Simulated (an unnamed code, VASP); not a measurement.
# SiSe2 in two plane-wave programs, part 2 of 2

Wanted: the spread between two codes on one cell, functional and k mesh. The cell is taken from a series of runs on this material, whose earlier steps may have relaxed, scaled, displaced or heated it; both programs get it as it stands.

VASP 6.6.1 and the unnamed code.

So far: Starting point; the unnamed code: zone-centre phonons, PBE.

## Step 3: VASP: zone-centre phonons, PBE

Level of this step: PBE; plane waves and PAW (Si, Se) (VASP).

The same cell, functional, mesh and smearing now go to VASP, with its own data sets.

Lines of VASP's logs that name or quote its potential files are left out.

File INCAR:

```
SYSTEM = SiSe2
PREC = Accurate
ENCUT = 500
EDIFF = 1E-08
NELM = 120
ISMEAR = 1
SIGMA = 0.2
LREAL = .FALSE.
ALGO = Normal
GGA = PE
NBANDS = 14
LORBIT = 11
LWAVE = .FALSE.
LCHARG = .FALSE.
ISIF = 2
IBRION = 8
LASPH = .TRUE.
GGA_COMPAT = .FALSE.
NELMDL = -8
KPAR = 2
```

File POSCAR:

```
SiSe2
1.0
    3.4359137026      0.0000000000      0.0000000000
   -1.7179568513      2.9160767806      0.0000000000
    0.0000000000      0.0000000000     30.4600000000
Si Se
1 2
Direct
    0.3328398805      0.6656797610      0.3282994091
    0.6669133930      0.3338267861      0.3807706693
    0.6669133930      0.3338267861      0.2758281489
```

File KPOINTS:

```
Automatic mesh
0
Gamma
15 15 1
0 0 0
```

Potentials, in the order of the species: Si and Se (PBE family, release 64).

Started as:

```console
$ mpirun -np 2 vasp_std
```

Numbers of over 12 decimals in the logs are rounded to 6 here.

The log of the run:

```text
[banner, memory and clock lines left out]
running    2 mpi-ranks, on    1 nodes
 distrk:  each k-point on    1 cores,    2 groups
 distr:  one band on    1 cores,    1 groups

 POSCAR found type information on POSCAR SiSe
 POSCAR found :  2 types and       3 ions
 LDA part: xc-table for (Slater+PW92), standard interpolation
 POSCAR, INCAR and KPOINTS ok, starting setup
 FFT: planning ... GRIDC
 FFT: planning ... GRID_SOFT
 FFT: planning ... GRID
 WAVECAR not read
 entering main loop
       N       E                     dE             d eps       ncg     rms          rms(c)
DAV:   1     0.119656734067E+03    0.11966E+03   -0.45281E+03  1792   0.752E+02
DAV:   2     0.140988644032E+01   -0.11825E+03   -0.10956E+03  3116   0.132E+02
DAV:   3    -0.119945087750E+02   -0.13404E+02   -0.13082E+02  2494   0.589E+01
DAV:   4    -0.123436619635E+02   -0.34915E+00   -0.34713E+00  2340   0.113E+01
DAV:   5    -0.123506423783E+02   -0.69804E-02   -0.69754E-02  2396   0.162E+00
DAV:   6    -0.123508596920E+02   -0.21731E-03   -0.21729E-03  2444   0.300E-01
DAV:   7    -0.123508674719E+02   -0.77799E-05   -0.77801E-05  2478   0.517E-02
DAV:   8    -0.123508678070E+02   -0.33509E-06   -0.33498E-06  2670   0.103E-02    0.569E+00
DAV:   9    -0.122223285641E+02    0.12854E+00   -0.12968E-01  2188   0.197E+00    0.331E+00
DAV:  10    -0.121915162683E+02    0.30812E-01   -0.12285E-01  2380   0.200E+00    0.387E-01
DAV:  11    -0.121911192670E+02    0.39700E-03   -0.11669E-02  2242   0.651E-01    0.272E-01
DAV:  12    -0.121909712571E+02    0.14801E-03   -0.71166E-04  2614   0.172E-01    0.113E-01
DAV:  13    -0.121909647318E+02    0.65254E-05   -0.19042E-04  2622   0.832E-02    0.413E-02
DAV:  14    -0.121909835134E+02   -0.18782E-04   -0.66344E-05  2452   0.460E-02    0.183E-02
[...]
DAV:  22    -0.121911992082E+02   -0.21716E-05   -0.46350E-08  2224   0.689E-04    0.187E-04
DAV:  23    -0.121911996498E+02   -0.44154E-06   -0.88581E-10  1898   0.190E-04    0.178E-04
DAV:  24    -0.121912005047E+02   -0.85491E-06   -0.11348E-08  2014   0.303E-04    0.698E-05
DAV:  25    -0.121912006011E+02   -0.96456E-07    0.69802E-10  1754   0.925E-05    0.621E-05
DAV:  26    -0.121912007433E+02   -0.14216E-06    0.19706E-10  1604   0.925E-05    0.200E-05
DAV:  27    -0.121912007591E+02   -0.15770E-07    0.99506E-10  1766   0.406E-05    0.586E-06
DAV:  28    -0.121912007691E+02   -0.10053E-07    0.10796E-09  1532   0.241E-05    0.620E-06
DAV:  29    -0.121912007718E+02   -0.26512E-08    0.11025E-09  1616   0.140E-05
   1 F= -.12191201E+02 E0= -.12190056E+02  d E =-.343434E-02
 Linear response reoptimize wavefunctions to high precision
DAV:   1    -0.121912007725E+02   -0.76125E-09    0.11229E-09  1766   0.661E-06
DAV:   2    -0.121912007725E+02   -0.18190E-10    0.11250E-09  1508   0.263E-06
DAV:   3    -0.121912007726E+02   -0.28194E-10    0.11248E-09  1460   0.116E-06
 Linear response DOF=           6
 Linear response progress:
  Degree of freedom:   1/  6
       N       E                     dE             d eps       ncg     rms          rms(c)
RMM:   1    -0.159664741505E-01   -0.15966E-01    0.46369E-03  7444   0.799E-01
RMM:   2    -0.143279294297E-01    0.16385E-02   -0.98158E-04  5159   0.189E-01    0.694E-02
RMM:   3    -0.143113101366E-01    0.16619E-04   -0.37693E-05  5044   0.376E-02    0.408E-02
RMM:   4    -0.143123738221E-01   -0.10637E-05   -0.21884E-05  5108   0.305E-02    0.447E-03
RMM:   5    -0.142908264775E-01    0.21547E-04   -0.87785E-07  5502   0.597E-03    0.161E-03
RMM:   6    -0.142819349619E-01    0.88915E-05   -0.10362E-07  5604   0.195E-03    0.579E-04
RMM:   7    -0.142826043621E-01   -0.66940E-06   -0.23194E-08  5529   0.723E-04    0.746E-05
RMM:   8    -0.142824407681E-01    0.16359E-06   -0.56025E-09  5784   0.128E-04    0.298E-05
RMM:   9    -0.142825602872E-01   -0.11952E-06   -0.55542E-09  5668   0.644E-05    0.607E-06
RMM:  10    -0.142825376145E-01    0.22673E-07   -0.11912E-09  5962   0.156E-05    0.350E-06
RMM:  11    -0.142825373103E-01    0.30423E-09   -0.27892E-09  5579   0.135E-05    0.647E-07
 first order change of Fermi-energy   0.10206E-03
 force on displaced ion       1 direction 1 :  -3.680  -0.000   0.000
 Linear response progress:
  Degree of freedom:   2/  6
       N       E                     dE             d eps       ncg     rms          rms(c)
RMM:   1    -0.157377893027E-01   -0.15738E-01    0.46500E-03  4184   0.794E-01
RMM:   2    -0.141698322013E-01    0.15680E-02   -0.98537E-04  2911   0.189E-01    0.695E-02
RMM:   3    -0.141503801762E-01    0.19452E-04   -0.38488E-05  2877   0.375E-02    0.408E-02
RMM:   4    -0.141491821721E-01    0.11980E-05   -0.21974E-05  2940   0.306E-02    0.451E-03
RMM:   5    -0.141294282139E-01    0.19754E-04   -0.91317E-07  3130   0.588E-03    0.168E-03
RMM:   6    -0.141199885046E-01    0.94397E-05   -0.15077E-07  3169   0.209E-03    0.571E-04
RMM:   7    -0.141205832093E-01   -0.59470E-06   -0.18228E-08  3149   0.717E-04    0.867E-05
RMM:   8    -0.141204801716E-01    0.10304E-06   -0.60347E-10  3281   0.132E-04    0.319E-05
RMM:   9    -0.141206014995E-01   -0.12133E-06    0.33522E-10  3200   0.674E-05    0.857E-06
RMM:  10    -0.141205741731E-01    0.27326E-07   -0.69992E-11  3312   0.179E-05    0.564E-06
RMM:  11    -0.141205701065E-01    0.40666E-08   -0.28730E-09  3222   0.253E-05    0.315E-06
 first order change of Fermi-energy   0.39616E-01
 force on displaced ion       1 direction 2 :   0.000  -4.054   0.000
 Linear response progress:
  Degree of freedom:   3/  6
       N       E                     dE             d eps       ncg     rms          rms(c)
RMM:   1    -0.349930949893E-01   -0.34993E-01    0.79133E-02  4642   0.107E+00
RMM:   2    -0.335172003713E-01    0.14759E-02   -0.21976E-03  2980   0.314E-01    0.125E-01
RMM:   3    -0.332173488291E-01    0.29985E-03   -0.32705E-04  3255   0.741E-02    0.804E-02
RMM:   4    -0.330647815738E-01    0.15257E-03   -0.10808E-04  3023   0.481E-02    0.416E-02
RMM:   5    -0.330077232745E-01    0.57058E-04   -0.34773E-05  3189   0.319E-02    0.856E-03
RMM:   6    -0.330239457627E-01   -0.16222E-04   -0.18716E-06  3194   0.678E-03    0.378E-03
RMM:   7    -0.330388532333E-01   -0.14907E-04   -0.77716E-07  3203   0.386E-03    0.483E-04
RMM:   8    -0.330379901151E-01    0.86312E-06   -0.94658E-08  3276   0.889E-04    0.353E-04
RMM:   9    -0.330376288100E-01    0.36131E-06   -0.46430E-08  3343   0.750E-04    0.923E-05
RMM:  10    -0.330377416197E-01   -0.11281E-06   -0.83875E-08  3281   0.264E-04    0.625E-05
RMM:  11    -0.330378269799E-01   -0.85360E-07   -0.12644E-07  3331   0.314E-04    0.318E-05
RMM:  12    -0.330377114491E-01    0.11553E-06   -0.10231E-07  3424   0.114E-04    0.144E-05
RMM:  13    -0.330377205790E-01   -0.91299E-08   -0.18983E-08  3431   0.666E-05    0.134E-05
 first order change of Fermi-energy  -0.78627E-05
 force on displaced ion       1 direction 3 :   0.000  -0.000 -10.841
 Linear response progress:
  Degree of freedom:   4/  6
       N       E                     dE             d eps       ncg     rms          rms(c)
RMM:   1    -0.732986215424E-01   -0.73299E-01    0.49135E-02  7445   0.157E+00
RMM:   2    -0.733443074919E-01   -0.45686E-04   -0.24931E-03  5032   0.296E-01    0.958E-02
RMM:   3    -0.736144619405E-01   -0.27015E-03   -0.11844E-04  5195   0.615E-02    0.535E-02
RMM:   4    -0.740528688829E-01   -0.43841E-03   -0.61397E-05  5270   0.434E-02    0.689E-03
RMM:   5    -0.740347647339E-01    0.18104E-04   -0.26639E-06  5579   0.929E-03    0.242E-03
RMM:   6    -0.740334895652E-01    0.12752E-05   -0.83768E-08  5766   0.189E-03    0.110E-03
RMM:   7    -0.740413568230E-01   -0.78673E-05   -0.30079E-08  5333   0.884E-04    0.235E-04
RMM:   8    -0.740429138021E-01   -0.15570E-05    0.81041E-10  5806   0.287E-04    0.632E-05
RMM:   9    -0.740430100804E-01   -0.96278E-07    0.24853E-08  5849   0.829E-05    0.296E-05
RMM:  10    -0.740429197394E-01    0.90341E-07    0.16193E-08  5611   0.652E-05    0.100E-05
RMM:  11    -0.740430148850E-01   -0.95146E-07    0.15506E-08  6044   0.216E-05    0.393E-06
RMM:  12    -0.740430434456E-01   -0.28561E-07    0.50261E-09  5412   0.168E-05    0.554E-07
RMM:  13    -0.740430426899E-01    0.75566E-09    0.94316E-09  4794   0.106E-05    0.249E-07
 first order change of Fermi-energy  -0.52931E-04
 force on displaced ion       2 direction 1 :   0.549   0.000   0.001
 Linear response progress:
  Degree of freedom:   5/  6
       N       E                     dE             d eps       ncg     rms          rms(c)
RMM:   1    -0.729098153220E-01   -0.72910E-01    0.45948E-02  4188   0.156E+00
RMM:   2    -0.727680895033E-01    0.14173E-03   -0.24154E-03  2856   0.296E-01    0.947E-02
RMM:   3    -0.730398189596E-01   -0.27173E-03   -0.10329E-04  2949   0.604E-02    0.531E-02
RMM:   4    -0.734779905040E-01   -0.43817E-03   -0.59090E-05  3005   0.428E-02    0.698E-03
RMM:   5    -0.734673107248E-01    0.10680E-04   -0.13945E-06  3216   0.839E-03    0.383E-03
RMM:   6    -0.734581124268E-01    0.91983E-05   -0.31875E-07  3150   0.329E-03    0.136E-03
RMM:   7    -0.734641011783E-01   -0.59888E-05   -0.92667E-08  3266   0.985E-04    0.353E-04
RMM:   8    -0.734680102550E-01   -0.39091E-05    0.57339E-10  3042   0.430E-04    0.844E-05
RMM:   9    -0.734683472068E-01   -0.33695E-06   -0.22352E-11  3316   0.156E-04    0.326E-05
RMM:  10    -0.734682569552E-01    0.90252E-07    0.20088E-08  3301   0.559E-05    0.799E-06
RMM:  11    -0.734683496189E-01   -0.92664E-07    0.30734E-09  3373   0.212E-05    0.467E-06
RMM:  12    -0.734683622175E-01   -0.12599E-07    0.11323E-08  3300   0.206E-05    0.229E-06
RMM:  13    -0.734683687087E-01   -0.64913E-08    0.35400E-09  3224   0.157E-05    0.155E-06
 first order change of Fermi-energy  -0.20054E-01
 force on displaced ion       2 direction 2 :  -0.000   0.368  -0.091
 Linear response progress:
  Degree of freedom:   6/  6
       N       E                     dE             d eps       ncg     rms          rms(c)
RMM:   1    -0.127201413536E+00   -0.12720E+00    0.61095E-02  3989   0.159E+00
RMM:   2    -0.124887501375E+00    0.23139E-02   -0.32386E-03  2909   0.338E-01    0.114E-01
RMM:   3    -0.124772314006E+00    0.11519E-03   -0.21600E-04  3186   0.772E-02    0.630E-02
RMM:   4    -0.124747528888E+00    0.24785E-04   -0.76237E-05  3105   0.393E-02    0.357E-02
RMM:   5    -0.124777587265E+00   -0.30058E-04   -0.18853E-05  3181   0.231E-02    0.769E-03
RMM:   6    -0.124791049101E+00   -0.13462E-04   -0.69866E-07  3227   0.458E-03    0.232E-03
RMM:   7    -0.124793396485E+00   -0.23474E-05   -0.22675E-07  3242   0.219E-03    0.659E-04
RMM:   8    -0.124795276950E+00   -0.18805E-05   -0.55955E-08  3249   0.902E-04    0.326E-04
RMM:   9    -0.124798217534E+00   -0.29406E-05   -0.64088E-08  3375   0.803E-04    0.175E-04
RMM:  10    -0.124800965411E+00   -0.27479E-05   -0.10364E-07  3308   0.787E-04    0.866E-05
RMM:  11    -0.124801711892E+00   -0.74648E-06   -0.41361E-08  3459   0.354E-04    0.548E-05
RMM:  12    -0.124801979692E+00   -0.26780E-06   -0.70773E-08  3498   0.234E-04    0.268E-05
RMM:  13    -0.124801989387E+00   -0.96949E-08   -0.14441E-07  3507   0.162E-04    0.121E-05
RMM:  14    -0.124802029604E+00   -0.40217E-07   -0.95128E-08  3502   0.797E-05    0.848E-06
RMM:  15    -0.124802095349E+00   -0.65744E-07   -0.54929E-08  3538   0.752E-05    0.353E-06
RMM:  16    -0.124802100829E+00   -0.54801E-08   -0.31842E-08  3337   0.273E-05    0.269E-06
 first order change of Fermi-energy  -0.17353E+00
 force on displaced ion       2 direction 3 :  -0.000  -0.096  -9.055
 Linear response finished
```

OUTCAR, selected parts (step 3):

```text
ion  position               nearest neighbor table
   1  0.333  0.666  0.328-   2 2.52   3 2.52   2 2.54   3 2.54   2 2.54   3 2.54
   2  0.667  0.334  0.381-   1 2.52   1 2.54   1 2.54
   3  0.667  0.334  0.276-   1 2.52   1 2.54   1 2.54

  LATTYP: Found a base centered orthorhombic cell.
 ALAT       =     3.4359137026
 B/A-ratio  =     1.6974097914
 C/A-ratio  =     8.8651819098

 Subroutine GETGRP returns: Found  4 space group operations
 (whereof  2 operations were pure point group operations)

The static configuration has the point symmetry C_1h.
 The point group associated with its full space group is C_2v.

 Found     64 irreducible k-points:

   k-points           NKPTS =     64   k-points in BZ     NKDIM =     64   number of bands    NBANDS=     14

   dimension x,y,z NGX =    28 NGY =   28 NGZ =  224
   dimension x,y,z NGXF=    56 NGYF=   56 NGZF=  448

   ENCUT  =  500.0 eV  36.75 Ry    6.06 a.u.   6.26  6.17 55.54*2*pi/ulx,y,z

   NELECT =      16.0000    total number of electrons

 k-points in reciprocal lattice and weights: Automatic mesh
   0.00000000  0.00000000  0.00000000       0.004
   0.06666667  0.00000000  0.00000000       0.018
   0.13333333  0.00000000  0.00000000       0.018
   0.20000000  0.00000000  0.00000000       0.018
   0.26666667  0.00000000  0.00000000       0.018
   0.33333333  0.00000000  0.00000000       0.018
   0.40000000  0.00000000  0.00000000       0.018
   0.46666667  0.00000000  0.00000000       0.018
   0.00000000  0.06666667  0.00000000       0.009
[...]
0.00000000  0.46666667  0.00000000       0.009
   0.06666667  0.46666667  0.00000000       0.009

 average (electrostatic) potential at core
       1 -93.7255       2 -61.4508       3 -61.4508

  Total        0.3155552      1.1553625      0.0631203      0.0000000      0.0000000      0.0000000
  in kB        1.6565892      6.0653761      0.3313666      0.0000000      0.0000000      0.0000000
  external PRESSURE =       2.6844440 kB  Pullay stress =       0.0000000 kB

  energy-cutoff  :      500.00
  volume of cell :      305.19
      direct lattice vectors                 reciprocal lattice vectors
     3.435913703  0.000000000  0.000000000     0.291043398  0.171463249  0.000000000
    -1.717956851  2.916076781  0.000000000     0.000000000  0.342926499  0.000000000
     0.000000000  0.000000000 30.460000000     0.000000000  0.000000000  0.032829941

 POSITION                                       TOTAL-FORCE (eV/Angst)
 -----------------------------------------------------------------------------------
      0.00000      1.94117     10.00000        -0.000000     -0.000842      0.000000
      1.71796      0.97346     11.59827         0.000000      0.000421      0.021323
      1.71796      0.97346      8.40173         0.000000      0.000421     -0.021323
 -----------------------------------------------------------------------------------
    total drift:                                0.000000      0.000224     -0.000001

 Eigenvectors and eigenvalues of the dynamical matrix
 ----------------------------------------------------

   1 f  =   10.540935 THz    66.230648 2PiTHz  351.607743 cm-1    43.593785 meV
             X         Y         Z           dx          dy          dz
      0.000000  1.941173 10.000000     0.000000   -0.000000    0.921427
      1.717957  0.973465 11.598275    -0.000000   -0.002356   -0.274738
      1.717957  0.973465  8.401725    -0.000000    0.002356   -0.274738

   2 f  =    6.480026 THz    40.715202 2PiTHz  216.150391 cm-1    26.799221 meV
             X         Y         Z           dx          dy          dz
      0.000000  1.941173 10.000000     0.000000    0.854850   -0.000000
      1.717957  0.973465 11.598275    -0.000000   -0.254860   -0.263935
      1.717957  0.973465  8.401725    -0.000000   -0.254860    0.263935

   3 f  =    6.232172 THz    39.157893 2PiTHz  207.882887 cm-1    25.774182 meV
             X         Y         Z           dx          dy          dz
      0.000000  1.941173 10.000000    -0.000000    0.343880    0.000000
      1.717957  0.973465 11.598275     0.000000   -0.102640    0.656002
      1.717957  0.973465  8.401725     0.000000   -0.102640   -0.656002

   4 f  =    6.141980 THz    38.591197 2PiTHz  204.874392 cm-1    25.401176 meV
             X         Y         Z           dx          dy          dz
      0.000000  1.941173 10.000000    -0.921358    0.000000   -0.000000
      1.717957  0.973465 11.598275     0.274863    0.000000   -0.000000
      1.717957  0.973465  8.401725     0.274863    0.000000    0.000000

   5 f  =    0.001519 THz     0.009547 2PiTHz    0.050682 cm-1     0.006284 meV
             X         Y         Z           dx          dy          dz
      0.000000  1.941173 10.000000    -0.000000   -0.000000   -0.388541
      1.717957  0.973465 11.598275    -0.000000   -0.000380   -0.651550
      1.717957  0.973465  8.401725    -0.000000    0.000380   -0.651550

   6 f/i=    0.000899 THz     0.005648 2PiTHz    0.029982 cm-1     0.003717 meV
             X         Y         Z           dx          dy          dz
      0.000000  1.941173 10.000000     0.000000    0.388558   -0.000000
      1.717957  0.973465 11.598275     0.000000    0.651545    0.000100
      1.717957  0.973465  8.401725     0.000000    0.651545   -0.000100

   7 f/i=    0.000937 THz     0.005887 2PiTHz    0.031254 cm-1     0.003875 meV
             X         Y         Z           dx          dy          dz
      0.000000  1.941173 10.000000     0.388716   -0.000000   -0.000000
      1.717957  0.973465 11.598275     0.651498   -0.000000   -0.000000
      1.717957  0.973465  8.401725     0.651498   -0.000000   -0.000000

   8 f/i=    2.924320 THz    18.374048 2PiTHz   97.544832 cm-1    12.094012 meV
             X         Y         Z           dx          dy          dz
      0.000000  1.941173 10.000000     0.000000    0.000000   -0.002861
      1.717957  0.973465 11.598275     0.000000   -0.707103    0.001266
      1.717957  0.973465  8.401725    -0.000000    0.707103    0.001266

   9 f/i=    3.015967 THz    18.949881 2PiTHz  100.601836 cm-1    12.473032 meV
             X         Y         Z           dx          dy          dz
      0.000000  1.941173 10.000000    -0.000000    0.000000    0.000000
      1.717957  0.973465 11.598275     0.707107    0.000000    0.000000
      1.717957  0.973465  8.401725    -0.707107   -0.000000    0.000000

 ELASTIC MODULI CONTR FROM IONIC RELAXATION (kBar)
 Direction    XX          YY          ZZ          XY          YZ          ZX
 --------------------------------------------------------------------------------
 XX         -13.5467    -12.9837    -67.3021     -0.0000     -0.0000     -0.0000
 YY         -12.9837    -14.9343    -68.1863     -0.0000     -0.0000     -0.0000
 ZZ         -67.3021    -68.1863   -339.8098     -0.0000     -0.0000     -0.0000
 XY          -0.0000     -0.0000     -0.0000     -0.3463      0.0000      0.0000
 YZ          -0.0000     -0.0000     -0.0000      0.0000     -0.0079     -0.0000
 ZX          -0.0000     -0.0000     -0.0000      0.0000     -0.0000      0.0000
 --------------------------------------------------------------------------------
```

## Step 4: Differences

Known differences besides the potentials themselves: the unnamed code cuts the interaction across the vacuum, VASP repeats the sheet without a dipole correction; the data sets hold 36 valence electrons in the unnamed code (on its PAW soft_1 files) and 16 in VASP; the cutoff is 420 eV in the unnamed code and 500 eV in VASP. Total energies have different zeros and are not compared.

The two programs side by side:

```tsv
quantity	unnamed code	VASP	difference
optical mode 1 (imaginary, printed as negative) (cm⁻¹)	-100.7	-100.6	-0.1
optical mode 2 (imaginary, printed as negative) (cm⁻¹)	-97.7	-97.5	-0.1
optical mode 3 (cm⁻¹)	203.9	204.9	-0.47 %
optical mode 4 (cm⁻¹)	207.3	207.9	-0.30 %
optical mode 5 (cm⁻¹)	215.2	216.2	-0.46 %
optical mode 6 (cm⁻¹)	351.5	351.6	-0.02 %
```

Modes are paired by rising frequency, not by their patterns, so a pair may set unlike modes beside each other; they are those without the splitting of longitudinal modes. Where the cell holds vacuum, a pressure given here is an average over it and none of the material.

## Step 5: What came out

```yaml
r_m_s_difference_of_the_optical_zone_centre_modes_each_program_s_sorted_by_frequency_zone_centre_phonons_pbe: 0.62 cm⁻¹
```

**Reading.** The r.m.s. difference of the optical zone-centre modes, each program's sorted by frequency is 0.62 cm⁻¹ (zone-centre phonons, PBE). The data sets hold unlike numbers of valence electrons (36 in the unnamed code and 16 in VASP), so part of the differences may come from the potentials. Such differences can come from data sets, numerical settings and the points named under the comparisons, not from the functional's error against experiment.

[Lines on the potential files, build, host, timing and source positions are cut from VASP's logs without a mark.]

[Logs are printed without paths, hosts, clocks, repeated set-up lines and the standing remarks that a program may print on its own settings, such as how far it seeks lower states.]

[Hosts, paths, dates, database ids (printed as entryN), source tags and the programs' standing remarks are cut or masked in the printed files.]

[VASP runs that did not converge can be left out without a line of their own.]
